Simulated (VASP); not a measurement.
# LuGaP2 (alpha-NaFeO2 type (invented)) (R-3m) in VASP: single point with LDA

Aim: the single point of LuGaP2 (alpha-NaFeO2 type (invented)) with LDA.

Program: VASP 6.6.1. These are calculated values, not measurements. Logs are shortened: lines on timing, memory, paths and dates and some standing lists are left out, and cuts for length are marked.

## (1) The cell of the first run

It takes space group R-3m (No. 166, trigonal). Conventional cell: a = 3.734 Å, b = 3.734 Å, c = 18.290 Å, α = 90.00°, β = 90.00°, γ = 120.00°. Within 3.5 Å of Ga (site symmetry -3m) lie 6 P at 2.64 Å. Within 3.5 Å of Lu (site symmetry -3m) lie 6 P at 2.64 Å. P (site symmetry 3m) has 3 Ga at 2.64 Å and 3 Lu at 2.64 Å within 3.5 Å.

## (2) Single point, LDA

Input file INCAR:

```
ALGO = Normal ; EDIFF = 1E-6
ENCUT = 520 ; GGA = CA
ISIF = 2 ; ISMEAR = 0
LASPH = True ; LCHARG = True
LELF = True ; LREAL = False
LVHAR = True ; LWAVE = False
NBANDS = 32 ; NELM = 100
PREC = Accurate ; SIGMA = 0.1
```

Input file KPOINTS:

```
k-points
0
Gamma
  6 6 6
```

Input file POSCAR:

```
LuGaP2
1.0
    1.8667620000      1.0777750000      6.0968190000
   -1.8667620000      1.0777750000      6.0968190000
    0.0000000000     -2.1555510000      6.0968190000
Ga Lu P
1 1 2
Direct
    1.0000000000      0.0000000000      0.0000000000
    0.5000000000      0.5000000000      0.5000000000
    0.2500000000      0.2500000000      0.2500000000
    0.7500000000      0.7500000000      0.7500000000
```

Potentials or basis: VASP PAW PBE potentials, release 64 (Ga_d, Lu, P).

On the command line:

```bash
> cat potpaw_PBE.64/Ga_d/POTCAR potpaw_PBE.64/Lu/POTCAR potpaw_PBE.64/P/POTCAR > POTCAR
> mpirun -np 1 vasp_std > vasp.out
```

OUTCAR:

```text
EDIFF = 1E-6
   ENCUT = 520
   GGA = CA
   ISIF = 2
   ISMEAR = 0
   LASPH = True
   LREAL = False
   NELM = 100
   PREC = Accurate

 ion  position               nearest neighbor table
   1  0.000  0.000  0.000-   4 2.64   3 2.64   4 2.64   4 2.64   3 2.64   3 2.64
   2  0.500  0.500  0.500-   3 2.64   4 2.64   3 2.64   3 2.64   4 2.64   4 2.64
   3  0.250  0.250  0.250-   1 2.64   2 2.64   1 2.64   1 2.64   2 2.64   2 2.64
   4  0.750  0.750  0.750-   2 2.64   1 2.64   2 2.64   2 2.64   1 2.64   1 2.64

  LATTYP: Found a trigonal (rhomboedric) cell.
 ALAT       =     6.4666530164
 COS(alpha) =     0.8333333208

  Lattice vectors:

 A1 = (   1.8667620000,   1.0777750000,   6.0968190000)
 A2 = (  -1.8667620000,   1.0777750000,   6.0968190000)
 A3 = (   0.0000000000,  -2.1555510000,   6.0968190000)

Analysis of symmetry for initial positions (statically):
=====================================================================
 Subroutine PRICEL returns:
 Original cell was already a primitive cell.

 Routine SETGRP: Setting up the symmetry group for a
 trigonal (rhombohedral) supercell.

 Subroutine GETGRP returns: Found 12 space group operations
 (whereof 12 operations were pure point group operations)
 out of a pool of 12 trial point group operations.

The static configuration has the point symmetry D_3d.

Analysis of symmetry for dynamics (positions and initial velocities):
=====================================================================
 Subroutine PRICEL returns:
 Original cell was already a primitive cell.

 Routine SETGRP: Setting up the symmetry group for a
 trigonal (rhombohedral) supercell.

 Subroutine GETGRP returns: Found 12 space group operations
 (whereof 12 operations were pure point group operations)
 out of a pool of 12 trial point group operations.

The dynamic configuration has the point symmetry D_3d.

 Subroutine INISYM returns: Found 12 space group operations
 (whereof 12 operations are pure point group operations),
 and found     1 'primitive' translations

----------------------------------------------------------------------------------------

                                     Primitive cell

  volume of cell :      73.5990

  direct lattice vectors                    reciprocal lattice vectors
     1.866762000  1.077775000  6.096819000     0.267843464  0.154639526  0.054673328
    -1.866762000  1.077775000  6.096819000    -0.267843464  0.154639526  0.054673328
     0.000000000 -2.155551000  6.096819000     0.000000000 -0.309279052  0.054673303

  length of vectors
     6.466653016  6.466653016  6.466653078     0.314074317  0.314074317  0.314074357

  position of ions in fractional coordinates (direct lattice)
     0.000000000  0.000000000  0.000000000
     0.500000000  0.500000000  0.500000000
     0.250000000  0.250000000  0.250000000
     0.750000000  0.750000000  0.750000000

  ion indices of the primitive-cell ions
   primitive index   ion index
                 1           1
                 2           2
                 3           3
                 4           4

----------------------------------------------------------------------------------------

 KPOINTS: k-points

Automatic generation of k-mesh.
 Grid dimensions read from file:
 generate k-points for:    6    6    6

 Generating k-lattice:

  Cartesian coordinates                     Fractional coordinates (reciprocal lattice)
     0.044640577  0.025773254  0.009112221     0.166666667  0.000000000  0.000000000
    -0.044640577  0.025773254  0.009112221     0.000000000  0.166666667  0.000000000
     0.000000000 -0.051546509  0.009112217     0.000000000  0.000000000  0.166666667

  Length of vectors
     0.052345720  0.052345720  0.052345726

  Shift w.r.t. Gamma in fractional coordinates (k-lattice)
     0.000000000  0.000000000  0.000000000

 Subroutine IBZKPT returns following result:
 ===========================================

 Found     32 irreducible k-points:

 Following reciprocal coordinates:
            Coordinates               Weight
  0.000000  0.000000  0.000000      1.000000
  0.166667  0.000000  0.000000      6.000000
  0.333333  0.000000  0.000000      6.000000
  0.500000 -0.000000 -0.000000      3.000000
  0.166667  0.166667  0.000000      6.000000
  0.333333  0.166667  0.000000     12.000000
[... 16 lines left out ...]
  0.500000  0.500000  0.166667      6.000000
 -0.333333  0.500000  0.166667     12.000000
 [... further k-points ...]
   k-points           NKPTS =     32   k-points in BZ     NKDIM =     32   number of bands    NBANDS=     32
   number of dos      NEDOS =    301   number of ions     NIONS =      4
   total plane-waves  NPLWV = 110592
   dimension x,y,z NGX =    48 NGY =   48 NGZ =   48
   dimension x,y,z NGXF=    96 NGYF=   96 NGZF=   96
   ions per type =               1   1   2
   NGX,Y,Z   is equivalent  to a cutoff of  12.34, 12.34, 12.34 a.u.
   NGXF,Y,Z  is equivalent  to a cutoff of  24.68, 24.68, 24.68 a.u.
 SYSTEM =  unknown system
   PREC   = accura    normal or accurate (medium, high low for compatibility)
   ISTART =      0    job   : 0-new  1-cont  2-samecut
   ICHARG =      2    charge: 1-file 2-atom 10-const
   ISPIN  =      1    spin polarized calculation?
   LNONCOLLINEAR =      F non collinear calculations
   LSORBIT =      F    spin-orbit coupling
   LASPH  =      T    aspherical Exc in radial PAW
   ENCUT  =  520.0 eV  38.22 Ry    6.18 a.u.  12.02 12.02 12.02*2*pi/ulx,y,z
   NELM   =    100;   NELMIN=  2; NELMDL= -5     # of ELM steps
   EDIFF  = 0.1E-05   stopping-criterion for ELM
   LREAL  =      F    real-space projection
   EDIFFG = 0.1E-04   stopping-criterion for IOM
   NSW    =      0    number of steps for IOM
   IBRION =     -1    ionic relax: 0-MD 1-quasi-New 2-CG
   NFREE  =      0    steps in history (QN), initial steepest desc. (CG)
   ISIF   =      2    stress and relaxation
   ISYM   =      2    0-nonsym 1-usesym 2-fastsym
   POTIM  = 0.5000    time-step for ionic-motion
   TEBEG  =    0.0;   TEEND  =   0.0 temperature during run
   PSTRESS=    0.0 pullay stress
   NELECT =      48.0000    total number of electrons
   NUPDOWN=      -1.0000    fix difference up-down
   EMIN   =  10.00;   EMAX   =-10.00  energy-range for DOS
   EFERMI =   0.00;   METHOD = LEGACY
   ISMEAR =     0;   SIGMA  =   0.10  broadening in eV -4-tet -1-fermi 0-gaus
   EFERMI_NEDOS =   21; number of points for ismear=-14 and -15
   IALGO  =     38    algorithm
   IMIX   =      4    mixing-type and parameters
     AMIX     =   0.40;   BMIX     =  1.00
     AMIX_MAG =   1.60;   BMIX_MAG =  1.00
  volume/ion in A,a.u.               =      18.40       124.17
  Fermi-wavevector in a.u.,A,eV,Ry     =   1.419705  2.682853 27.423375  2.015561
  Thomas-Fermi vector in A             =   2.540697
   LORBIT       =      0    0 simple, 1 ext, 2 COOP (PROOUT), +10 PAW based schemes
   GGA     = CA    functional components
   LHFCALC =     F    Hartree Fock is set to
   AEXX    =    0.0000 exact exchange contribution
   IVDW    =     0    specifies the selected vdW correction
   LEPSILON=     F    determine dielectric tensor
   LRPA    =     F    only Hartree local field effects (RPA)
 non-spin polarized calculation
 Gauss-broadening in eV      SIGMA  =   0.10
  energy-cutoff  :      520.00
  volume of cell :       73.60
 maximum number of plane-waves:      1996
   NGX = 25   NGY = 25   NGZ = 25

 number of electron      48.0000012 magnetization

 Free energy of the ion-electron system (eV)
  ---------------------------------------------------
  ext. energy  EPLUGINS =         0.00000000
  ---------------------------------------------------
  free energy    TOTEN  =       -23.25105643 eV

  energy without entropy =      -23.24192717  energy(sigma->0) =      -23.24649180

 E-fermi :   5.3439     XC(G=0): -11.4041

 val. band max:        5.2816794991   @ k =  -0.3333  -0.3333   0.1667
 cond. band min:       5.3488550875   @ k =   0.1667   0.1667   0.0000
 fundamental gap:      0.0671755883
 Fermi energy:         5.3438621994

 k-point     1 :       0.0000    0.0000    0.0000
  band No.  band energies     occupation
      1     -50.0023      2.00000
      2     -21.0447      2.00000
      3     -20.8446      2.00000
      4     -20.8446      2.00000
      5      -9.6030      2.00000
      6      -9.6030      2.00000
[... 24 lines left out ...]
     31       9.7804      0.00000
     32      10.5022      0.00000

 k-point     2 :       0.1667    0.0000    0.0000
  band No.  band energies     occupation
      1     -50.0003      2.00000
      2     -21.0322      2.00000
      3     -20.9067      2.00000
      4     -20.8584      2.00000
      5      -9.6202      2.00000
      6      -9.5973      2.00000
[... 24 lines left out ...]
     31      10.4012      0.00000
     32      12.0428      0.00000

 k-point     3 :       0.3333    0.0000    0.0000
  band No.  band energies     occupation
      1     -49.9964      2.00000
      2     -21.0291      2.00000
      3     -21.0057      2.00000
      4     -20.8858      2.00000
      5      -9.6561      2.00000
      6      -9.5919      2.00000
[... 24 lines left out ...]
     31      11.3781      0.00000
     32      11.7267      0.00000

 k-point     4 :       0.5000   -0.0000   -0.0000
  band No.  band energies     occupation
      1     -49.9944      2.00000
      2     -21.0874      2.00000
      3     -20.9939      2.00000
      4     -20.8995      2.00000
      5      -9.6736      2.00000
      6      -9.5915      2.00000
[... 24 lines left out ...]
     31      10.6863      0.00000
     32      11.0621      0.00000

 k-point     5 :       0.1667    0.1667    0.0000
  band No.  band energies     occupation
      1     -50.0003      2.00000
      2     -21.0323      2.00000
      3     -20.9067      2.00000
      4     -20.8584      2.00000
      5      -9.6204      2.00000
      6      -9.5972      2.00000
[... 584 lines left out ...]
     31      11.1012      0.00000
     32      12.3789      0.00000

 k-point    22 :      -0.1667    0.3333    0.1667
  band No.  band energies     occupation
      1     -49.9944      2.00000
      2     -21.0560      2.00000
      3     -20.9942      2.00000
      4     -20.9317      2.00000
      5      -9.6602      2.00000
      6      -9.6052      2.00000
[... 24 lines left out ...]
     31      11.3634      0.00000
     32      12.4037      0.00000

 k-point    23 :       0.5000    0.5000    0.1667
  band No.  band energies     occupation
      1     -49.9964      2.00000
      2     -21.0292      2.00000
      3     -21.0060      2.00000
      4     -20.8859      2.00000
      5      -9.6591      2.00000
      6      -9.5922      2.00000
[... 24 lines left out ...]
     31      11.3930      0.00000
     32      12.2207      0.00000

 k-point    24 :      -0.3333    0.5000    0.1667
  band No.  band energies     occupation
      1     -49.9944      2.00000
      2     -21.0560      2.00000
      3     -20.9944      2.00000
      4     -20.9317      2.00000
      5      -9.6614      2.00000
      6      -9.6055      2.00000
[... 24 lines left out ...]
     31      10.9939      0.00000
     32      12.8943      0.00000

 [... further k-points ...]
[... 5 lines left out ...]
  --------------------------------------------------------------------------------------
  -------------------------------------------------------------------------------------
  Total        0.5044539      0.5044537      0.2966974      0.0000000     -0.0000000      0.0000000
  in kB       10.9814668     10.9814625      6.4588102      0.0000000     -0.0000004      0.0000000
  external PRESSURE =       9.4739132 kB  Pullay stress =       0.0000000 kB

 VOLUME and BASIS-vectors are now :
 -----------------------------------------------------------------------------
  energy-cutoff  :      520.00
  volume of cell :       73.60
      direct lattice vectors                 reciprocal lattice vectors
     1.866762000  1.077775000  6.096819000     0.267843464  0.154639526  0.054673328
    -1.866762000  1.077775000  6.096819000    -0.267843464  0.154639526  0.054673328
     0.000000000 -2.155551000  6.096819000     0.000000000 -0.309279052  0.054673303

 POSITION                                       TOTAL-FORCE (eV/Angst)
 -----------------------------------------------------------------------------------
      0.00000      0.00000      0.00000        -0.000000      0.000000      0.000000
      0.00000     -0.00000      9.14523         0.000000      0.000000      0.000000
      0.00000     -0.00000      4.57261        -0.000000     -0.000000      1.248831
      0.00000     -0.00000     13.71784        -0.000000      0.000000     -1.248831
 -----------------------------------------------------------------------------------
    total drift:                                0.000000      0.000000     -0.000000

  FREE ENERGIE OF THE ION-ELECTRON SYSTEM (eV)
  ---------------------------------------------------
  free  energy   TOTEN  =       -23.2510564273 eV

  energy  without entropy=      -23.2419271748  energy(sigma->0) =      -23.24649180
```

Wall time 4.8 min (1 thread of AMD EPYC 7R13 (Zen 3), shared host); peak memory 0.29 GiB.

What came out:

```
Free energy            : -23.2511 eV
Pressure               : 0.9 GPa
Largest force          : 1.249 eV/Å
Band gap on the k mesh : zero (band 24 reaches 5.71 eV, above the bottom of band 25 at 4.33 eV)
```

Forces on the atoms (eV/Å):
```
Ga   0.000  0.000  0.000
Lu   0.000  0.000  0.000
P    0.000  0.000  1.249
P    0.000  0.000 -1.249
```

Stress tensor (GPa, compression positive):
```
1.10 0.00 0.00
0.00 1.10 0.00
0.00 0.00 0.65
```

Levels at points of the mesh, in eV from the Fermi level:
```tsv
k point	band 21	band 22	band 23	band 24	band 25	band 26	band 27	band 28
(0.00, 0.00, 0.00)	-1.78	0.16	0.16	0.21	1.14	2.40	2.40	3.20
(0.50, 0.00, 0.00)	-3.85	-2.65	-1.67	-0.39	1.37	1.42	3.26	3.62
(0.50, 0.50, 0.00)	-1.88	-1.78	-1.65	-1.52	-1.02	0.56	3.57	4.97
(0.50, 0.50, 0.50)	-1.81	-1.81	0.36	0.36	2.12	2.12	2.53	3.34
```

Caveat: the PAW data sets were made with another functional, which shifts forces and pressure a little; spin-orbit coupling is left out, which moves the levels of the heavy elements.
